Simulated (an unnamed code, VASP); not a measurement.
# Al: VASP beside the unnamed code, part 2 of 2

Aim: how closely do two programs agree when they are given the same cell, functional and k mesh? The structure shown is the start of the unnamed-code relaxation below; VASP solves that cell, so the two are compared at the walk's first step.

VASP 6.6.1 and the unnamed code.

So far. Step 4 (Differences): The forces differ by 2.2 meV/Å r.m.s., which is 3.4 % of the r.m.s. force of 0.066 eV/Å (both taken over all components). Where the cell holds vacuum, a pressure given here is an average over it and none of the material.

## (5) the unnamed code: relaxation, PBEsol

Level of this step: the unnamed code beside VASP: Kohn-Sham DFT, plane waves, PBEsol (unnamed code).

The two programs are compared at the cell with which this relaxation starts, whose forces are those of its first step.

The structure compared here is the start of the unnamed-code relaxation; VASP solves that cell, so the two are compared at the walk's first step.

Input file input.yaml:

```yaml
crystal:
  lattice:
    - [1.9468776484, 1.9468776484, 0.0]
    - [-1.9468776484, 1.9468776484, 0.0]
    - [0.0, 0.0, 31.8800272]
  atoms:
    - { symbol: Al, position: [0.0, 0.0, 0.2018072058] }
    - { symbol: Al, position: [0.5, 0.5, 0.2672519677] }
    - { symbol: Al, position: [0.0, 0.0, 0.3326967297] }
  periodic: [true, true, false]
kpoints:
  mp_grid: { grid: [16, 16, 1] }
hamiltonian:
  xc: pbesol
  pseudopotentials: { kind: paw, paw: { folder: soft_1 }, xc_functional: pbe }
scf:
  occupations: { method: methfessel_paxton, width: 0.2 }
output:
  forces: true
  stress: true
  eigenvalues: true
relax:
  adjacent_minimum: "off"
  f_tol: 0.001
  max_steps: 60
  cell: { stress_2d_tol: 0.002 }
```

Run with:

```console
dft run input.yaml --threads 4 --pin off --max-ram 16384MiB --backend cpu --events-out ev --progress --plain --runs-dir out
```

Numbers of over 12 decimals in the logs are rounded to 6 here.

The log of the run:

```text
[...]
Crystal: 3 atoms, lattice volume = 241.672 Å³
Basis set: ecut = 420 eV, 4815 PW (Γ), exchange–correlation on 40×40×432 points (8 copies of the dense FFT grid, shifted against one another)
Bands: 9, of which v1, the nominal top of the filled ones, is band 5 counted from 1 (4 counted from 0)
Symmetry: 16 space group operations
[...]
k-points: 45 of 256
[...]
° read free of the cell's end (the report's vacuum.weakly_bound_levels)
--- Relaxed structure (7 steps of the walk, 7 accepted, 2 SCFs on fresh bases) ---
[...]
cell:  # Å, volume = 235.9779 Å³
    - [1.923806, 1.923806, 0.0]
    - [-1.923806, 1.923806, 0.0]
    - [0.0, 0.0, 31.8800272]
  atoms:
    - { symbol: Al, position: [0, 0, 0.199242] }
    - { symbol: Al, position: [0.5, 0.5, 0.267252] }
    - { symbol: Al, position: [0, 0, 0.335262] }
[key lines of the parts left out:]
SCF converged after 10 iterations
Free energy (F): -1572.609402 eV
Fermi energy:    -4.254772 eV
P = ½ c Tr σ = -0.0003 N/m
```

Run time: 21 s. Hardware: 4 threads of Arm Neoverse V2, shared host; peak memory 0.53 GiB.

## (6) VASP: single point, PBEsol, start cell, pair 2

The same cell, functional, mesh and smearing now go to VASP, with its own data sets.

Input file INCAR:

```
SYSTEM = Al
PREC = Accurate
ENCUT = 400
EDIFF = 1E-06
NELM = 120
ISMEAR = 1
SIGMA = 0.2
LREAL = .FALSE.
ALGO = Normal
GGA = PS
NBANDS = 10
LORBIT = 11
LWAVE = .FALSE.
LCHARG = .FALSE.
ISIF = 2
LDIPOL = .TRUE.
IDIPOL = 3
DIPOL = 0.5 0.5 0.267
LVHAR = .TRUE.
LASPH = .TRUE.
GGA_COMPAT = .FALSE.
NELMDL = -8
KPAR = 2
```

Input file POSCAR:

```
Al
1.0
    1.9468780000      1.9468780000      0.0000000000
   -1.9468780000      1.9468780000      0.0000000000
    0.0000000000      0.0000000000     31.8800270000
Al
3
Direct
    0.0000000000      0.0000000000      0.2018072005
    0.5000000000      0.5000000000      0.2672519694
    0.0000000000      0.0000000000      0.3326967383
```

Input file KPOINTS:

```
Automatic mesh
0
Gamma
16 16 1
0 0 0
```

PAW data sets: Al (PBE family, release 64).

Run with:

```console
mpirun -np 2 vasp_std
```

The log of the run:

```text
[banner, memory and clock lines left out]
running    2 mpi-ranks, on    1 nodes
[...]
[... a notice as in an earlier step ...]

 LDA part: xc-table for (Slater+PW92), standard interpolation
 POSCAR, INCAR and KPOINTS ok, starting setup
[...]
entering main loop
       N       E                     dE             d eps       ncg     rms          rms(c)
DAV:   1     0.259074099263E+02    0.25907E+02   -0.24823E+03   900   0.456E+02
DAV:   2    -0.110172057139E+02   -0.36925E+02   -0.34219E+02  1468   0.858E+01
DAV:   3    -0.117802281768E+02   -0.76302E+00   -0.75688E+00  1152   0.151E+01
DAV:   4    -0.118021897639E+02   -0.21962E-01   -0.21926E-01  1288   0.324E+00
[...]
DAV:  22    -0.112241127226E+02   -0.64184E-05   -0.27937E-07   836   0.115E-03    0.408E-04
DAV:  23    -0.112241151078E+02   -0.23852E-05   -0.35854E-08   850   0.536E-04    0.109E-04
DAV:  24    -0.112241156053E+02   -0.49752E-06   -0.18734E-09   782   0.205E-04
   1 F= -.11224116E+02 E0= -.11224690E+02  d E =0.172403E-02
```

Parts of OUTCAR (step 6):

```text
  Total       -0.3166801     -0.3166801      0.4776409      0.0000000      0.0000000     -0.0000000
  in kB       -2.0994482     -2.0994482      3.1665467      0.0000000      0.0000000     -0.0000000
  external PRESSURE =      -0.3441166 kB  Pullay stress =       0.0000000 kB

 POSITION                                       TOTAL-FORCE (eV/Angst)
 -----------------------------------------------------------------------------------
      0.00000      0.00000      6.43362         0.000000      0.000000     -0.116473
      0.00000      1.94688      8.52000         0.000000      0.000000     -0.000000
      0.00000      0.00000     10.60638        -0.000000     -0.000000      0.116473
 -----------------------------------------------------------------------------------
    total drift:                                0.000000     -0.000000     -0.000009

  FREE ENERGIE OF THE ION-ELECTRON SYSTEM (eV)
  ---------------------------------------------------
  free  energy   TOTEN  =       -11.2241156053 eV

  energy  without entropy=      -11.2258396343  energy(sigma->0) =      -11.22469028

[... 3 further parts left out ...]
[key lines of the parts left out:]
E-fermi :  -1.8191
```

The run ends at a pressure of -0.03 GPa, with forces up to 0.12 eV/Å.

## (7) Side by side

Forces (eV/Å; atoms numbered as in POSCAR):

```
atom       unnamed x, y, z          VASP x, y, z
 Al1  0.000, 0.000, -0.112  0.000, 0.000, -0.116
 Al2   0.000, 0.000, 0.000   0.000, 0.000, 0.000
 Al3   0.000, 0.000, 0.112   0.000, 0.000, 0.116
```

The forces differ by 2.1 meV/Å r.m.s., which is 3.8 % of the r.m.s. force of 0.055 eV/Å (both taken over all components). Where the cell holds vacuum, a pressure given here is an average over it and none of the material.

## (8) the unnamed code: relaxation, PBEsol

The two programs are compared at the cell with which this relaxation starts, whose forces are those of its first step. This pair takes another cell of the material, with 6 atoms against 3 for the pair before.

The structure compared here is the start of the unnamed-code relaxation; VASP solves that cell, so the two are compared at the walk's first step.

input.yaml, the sections that differ from step 5:

```yaml
crystal:
  lattice:
    - [1.9228979708, 1.9228979708, 0.0]
    - [-3.7081466103, 3.7081466103, 0.0]
    - [0.0, 0.0, 31.8800272]
  atoms:
    - { symbol: Al, position: [0.8223545735, 0.4515041288, 0.1962340462] }
    - { symbol: Al, position: [0.1776454265, -0.0484958712, 0.1962340462] }
    - { symbol: Al, position: [0.2793621528, 0.25, 0.2672519677] }
    - { symbol: Al, position: [0.7206378472, 0.75, 0.2672519677] }
    - { symbol: Al, position: [0.1776454265, 0.5484958712, 0.3382698892] }
    - { symbol: Al, position: [0.8223545735, 0.0484958712, 0.3382698892] }
  periodic: [true, true, false]
kpoints:
  mp_grid: { grid: [14, 8, 1] }
relax:
  adjacent_minimum: "off"
  f_tol: 0.002
  max_steps: 120
  cell: { stress_2d_tol: 0.005 }
# hamiltonian, scf, output: as in step 5
```

Run with:

```console
dft run input.yaml --threads 4 --pin off --max-ram 16384MiB --backend cpu --events-out ev --progress --plain --runs-dir out
```

The log of the run:

```text
[...]
Crystal: 6 atoms, lattice volume = 454.634 Å³
Basis set: ecut = 420 eV, 8931 PW (Γ), exchange–correlation on 40×72×432 points (8 copies of the dense FFT grid, shifted against one another)
Bands: 15, of which v1, the nominal top of the filled ones, is band 9 counted from 1 (8 counted from 0)
Symmetry: 4 space group operations
[...]
k-points: 40 of 112
[...]
- [1.979695, 1.979695, 0.0]
    - [-3.414654, 3.414654, 0.0]
    - [0.0, 0.0, 31.8800272]
  atoms:
    - { symbol: Al, position: [0.749999, 0.416616, 0.194343] }
    - { symbol: Al, position: [0.250001, -0.083384, 0.194343] }
    - { symbol: Al, position: [0.250001, 0.25, 0.2672519677] }
    - { symbol: Al, position: [0.749999, 0.750000, 0.2672519677] }
    - { symbol: Al, position: [0.250001, 0.583384, 0.340161] }
    - { symbol: Al, position: [0.749999, 0.083384, 0.340161] }
[key lines of the parts left out:]
SCF converged after 10 iterations
Free energy (F): -3145.692305 eV
Fermi energy:    -3.779965 eV
P = ½ c Tr σ = -0.0015 N/m
```

The job ended after 67 s (4 threads of Arm Neoverse V2, shared host; peak memory 0.82 GiB).

## (9) VASP: single point, PBEsol, start cell, pair 3

The same cell, functional, mesh and smearing now go to VASP, with its own data sets.

INCAR, as its differences from that of step 6:

```diff
@@ -10,3 +10,3 @@
 GGA = PS
-NBANDS = 10
+NBANDS = 15
 LORBIT = 11
```

Input file POSCAR:

```
Al
1.0
    1.9228980000      1.9228980000      0.0000000000
   -3.7081470000      3.7081470000      0.0000000000
    0.0000000000      0.0000000000     31.8800270000
Al
6
Direct
    0.8223543318      0.4515040801      0.1962340559
    0.1776454081      0.9515040801      0.1962340559
    0.2793621919      0.2500000674      0.2672519694
    0.7206378081      0.7499999326      0.2672519694
    0.1776454081      0.5484957851      0.3382698829
    0.8223545919      0.0484959199      0.3382698829
```

Input file KPOINTS:

```
Automatic mesh
0
Gamma
14 8 1
0 0 0
```

Run with:

```console
mpirun -np 2 vasp_std
```

The log of the run:

```text
[banner, memory and clock lines left out]
running    2 mpi-ranks, on    1 nodes
[...]
[... a notice as in an earlier step ...]

 LDA part: xc-table for (Slater+PW92), standard interpolation
 POSCAR, INCAR and KPOINTS ok, starting setup
[...]
entering main loop
       N       E                     dE             d eps       ncg     rms          rms(c)
DAV:   1     0.638198496162E+02    0.63820E+02   -0.45424E+03  1200   0.640E+02
DAV:   2    -0.206463155873E+02   -0.84466E+02   -0.79085E+02  1714   0.128E+02
DAV:   3    -0.237332927893E+02   -0.30870E+01   -0.30567E+01  1481   0.286E+01
DAV:   4    -0.238567864568E+02   -0.12349E+00   -0.12339E+00  2113   0.700E+00
[...]
DAV:  23    -0.226705515604E+02   -0.45711E-05   -0.75019E-08  1055   0.147E-03    0.349E-04
DAV:  24    -0.226705547094E+02   -0.31489E-05   -0.33506E-08   887   0.830E-04    0.192E-04
DAV:  25    -0.226705554385E+02   -0.72915E-06   -0.71689E-09   936   0.549E-04
   1 F= -.22670555E+02 E0= -.22670994E+02  d E =0.131466E-02
```

Hardware: 2 MPI ranks of Intel Xeon 6975P-C (Granite Rapids), shared host.

From OUTCAR (step 9):

```text
  Total       -1.3910735     -1.3910735      0.6186577      1.5403063      0.4250208     -0.4250208
  in kB       -4.9022878     -4.9022878      2.1802141      5.4281995      1.4978175     -1.4978174
  external PRESSURE =      -2.5414538 kB  Pullay stress =       0.0000000 kB

 POSITION                                       TOTAL-FORCE (eV/Angst)
 -----------------------------------------------------------------------------------
     -0.09294      3.25555      6.25595        -0.142499     -0.236256     -0.070105
     -3.18672      3.86991      6.25595         0.236256      0.142499     -0.070105
     -0.38985      1.46422      8.52000         0.087386      0.087386      0.000000
     -1.39540      4.16682      8.52000        -0.087386     -0.087386      0.000000
     -1.69231      2.37550     10.78405         0.142499      0.236256      0.070105
      1.40147      1.76113     10.78405        -0.236256     -0.142499      0.070105
 -----------------------------------------------------------------------------------
    total drift:                               -0.000019     -0.000007      0.000073

  FREE ENERGIE OF THE ION-ELECTRON SYSTEM (eV)
  ---------------------------------------------------
  free  energy   TOTEN  =       -22.6705554385 eV

  energy  without entropy=      -22.6718700945  energy(sigma->0) =      -22.67099366

[... 3 further parts left out ...]
[key lines of the parts left out:]
E-fermi :  -1.4425
```

The run ends at a pressure of -0.25 GPa, with forces up to 0.28 eV/Å.

## (10) Side by side

Forces (eV/Å; atoms numbered as in POSCAR):

```
atom         unnamed x, y, z            VASP x, y, z
 Al1  -0.142, -0.235, -0.065  -0.142, -0.236, -0.070
 Al2    0.235, 0.142, -0.065    0.236, 0.142, -0.070
 Al3     0.087, 0.087, 0.000     0.087, 0.087, 0.000
 Al4   -0.087, -0.087, 0.000   -0.087, -0.087, 0.000
 Al5     0.142, 0.235, 0.065     0.142, 0.236, 0.070
 Al6   -0.235, -0.142, 0.065   -0.236, -0.142, 0.070
```

The forces differ by 2.4 meV/Å r.m.s., which is 1.7 % of the r.m.s. force of 0.140 eV/Å (both taken over all components). Where the cell holds vacuum, a pressure given here is an average over it and none of the material.

## (11) What came out

* r.m.s. force difference (single point, PBEsol, start cell, pair 1): 2.2 meV/Å
* r.m.s. force difference (single point, PBEsol, start cell, pair 2): 2.1 meV/Å
* r.m.s. force difference (single point, PBEsol, start cell, pair 3): 2.4 meV/Å

The r.m.s. force difference is 2.4 meV/Å (single point, PBEsol, start cell, pair 3), within the 12 meV/Å picked in this series as the mark of a large difference. 9 further pairs of this series are not shown here. How closely two codes agree says nothing of how well the functional describes the real material.

[Lines on the potential files, build, host, timing and source positions are cut from VASP's logs without a mark.]

[Logs are printed without paths, hosts, clocks, repeated set-up lines and the standing remarks that a program may print on its own settings, such as how far it seeks lower states.]

[Hosts, paths, dates, database ids (printed as entryN), source tags and the programs' standing remarks are cut or masked in the printed files.]

[VASP runs that did not converge can be left out without a line of their own.]
